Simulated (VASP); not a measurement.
Input of a VASP 6.6.1 run:

The input INCAR:

```
ALGO = Normal
EDIFF = 1E-6
ENCUT = 520
GGA = PE
ISIF = 2
ISMEAR = -5
LASPH = True
LCHARG = False
LREAL = False
LWAVE = False
NBANDS = 34
NELM = 100
PREC = Accurate
SIGMA = 0.1
```

Contents of KPOINTS:

```
k-points
0
Gamma
  5 5 5
```

File POSCAR:

```
CeSb2Rh2
1.0
    0.0000000000      4.4566460000      0.0000000000
    4.4566460000      0.0000000000      0.0000000000
    2.2283230000      2.2283230000     -5.0536540000
Sb Ce Rh
2 1 2
Direct
    0.3750000000      0.3750000000      0.2500000000
    0.6250000000      0.6250000000      0.7500000000
    0.0000000000      0.0000000000      0.0000000000
    0.7500000000      0.2500000000      0.5000000000
    0.2500000000      0.7500000000      0.5000000000
```

Potentials or basis: VASP PAW PBE potentials, release 64 (Sb, Ce, Rh_pv).

The run is started by

```sh
$ cat potpaw_PBE.64/Sb/POTCAR potpaw_PBE.64/Ce/POTCAR potpaw_PBE.64/Rh_pv/POTCAR > POTCAR
$ mpirun -np 1 vasp_std > vasp.out
```

What does it give for the band gap on the k mesh?

None (metal or under the smearing width).

Predict the pressure.

11.9 GPa.

Predict the largest force.

2.139 eV/Å.

Forces on the atoms (eV/Å):
```
Sb   0.000  0.000 -2.139
Sb   0.000  0.000  2.139
Ce   0.000  0.000  0.000
Rh   0.000  0.000  0.000
Rh   0.000  0.000  0.000
```

Caveat: without U or exact exchange the f levels are misplaced, which can close gaps and shift moments and volumes; forces of over 1 eV/Å show positions far from the minimum, so gaps and moduli don't describe the material at rest; tetrahedron occupations give inexact forces and stress in metals. The run has no spin-orbit coupling, so splittings on Ce, Sb are missing.

Run time: the PBE single point behind this (5 atoms in its input) needed 2.1 min of wall time on one MPI rank of Intel Xeon Platinum 8259CL (Skylake/Cascade Lake). The host was shared, so the time is rough.
